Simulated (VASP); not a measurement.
The input files of a VASP run:

**INCAR**
```
SYSTEM = LaAs
PREC = Accurate
ENCUT = 400
EDIFF = 1E-6
NELM = 100
ALGO = Normal
LREAL = .FALSE.
LASPH = .TRUE.
ISMEAR = 0
SIGMA = 0.05
GGA = PE
LMAXMIX = 6
LWAVE = .FALSE.
LCHARG = .FALSE.
ISIF = 2
IBRION = 0
NSW = 3
TEBEG = 300
```

**POSCAR**
```
LaAs
1
    2.1664550000     1.2508030000     3.7078770000
   -2.1664550000     1.2508030000     3.7078770000
    0.0000000000    -2.5016060000     3.7078770000
La As
1 1
Direct
  0.7624000000   0.7624000000   0.7624000000
  0.2376000000   0.2376000000   0.2376000000
```

**KPOINTS**
```
Automatic mesh
0
Gamma
6 6 6
0 0 0
```

POTCAR, in this order: La As (PBE.64 set). Program: vasp_std.

The resulting files:

**standard output**
```
 POSCAR found type information on POSCAR LaAs
 POSCAR found :  2 types and       2 ions
 Reading from existing POTCAR

 -----------------------------------------------------------------------------
|                                                                             |
|     EEEEEEE  RRRRRR   RRRRRR   OOOOOOO  RRRRRR      ###     ###     ###     |
|     E        R     R  R     R  O     O  R     R     ###     ###     ###     |
|     E        R     R  R     R  O     O  R     R     ###     ###     ###     |
|     EEEEE    RRRRRR   RRRRRR   O     O  RRRRRR       #       #       #      |
|     E        R   R    R   R    O     O  R   R                               |
|     E        R    R   R    R   O     O  R    R      ###     ###     ###     |
|     EEEEEEE  R     R  R     R  OOOOOOO  R     R     ###     ###     ###     |
|                                                                             |
|     Fatal error! IBRION=0, but no entry for POTIM on file INCAR. MUST       |
|     be specified!                                                           |
|                                                                             |
|       ---->  I REFUSE TO CONTINUE WITH THIS SICK JOB ... BYE!!! <----       |
|                                                                             |
 -----------------------------------------------------------------------------
```

### Question
Read input and log: which fault does this run have?
(A) molecular dynamics (IBRION = 0) was asked for without POTIM
(B) NSW = 0, so the ions never move
(C) IBRION is misspelt, so VASP ignores the line and takes its default
(D) SIGMA is far too large

### Answer
A, molecular dynamics (IBRION = 0) was asked for without POTIM. VASP stops with an error: Fatal error! IBRION=0, but no entry for POTIM on file INCAR. MUST be specified! ----> I REFUSE TO CONTINUE WITH THIS SICK JOB ... BYE!!! <----

To mend it, set POTIM to the time step in fs (1 to 2 fs suits most solids). The plain static run on this cell (PBE GGA, plane waves, VASP's PBE PAW potentials (set 64)) converges, and its OSZICAR ends with
```
   1 F= -.12574154E+02 E0= -.12574154E+02  d E =-.179142E-17
```

The structure was generated: LaAs was put into the alpha-GeTe type (R3m), which need not be its known phase. The cell was not relaxed at this level.
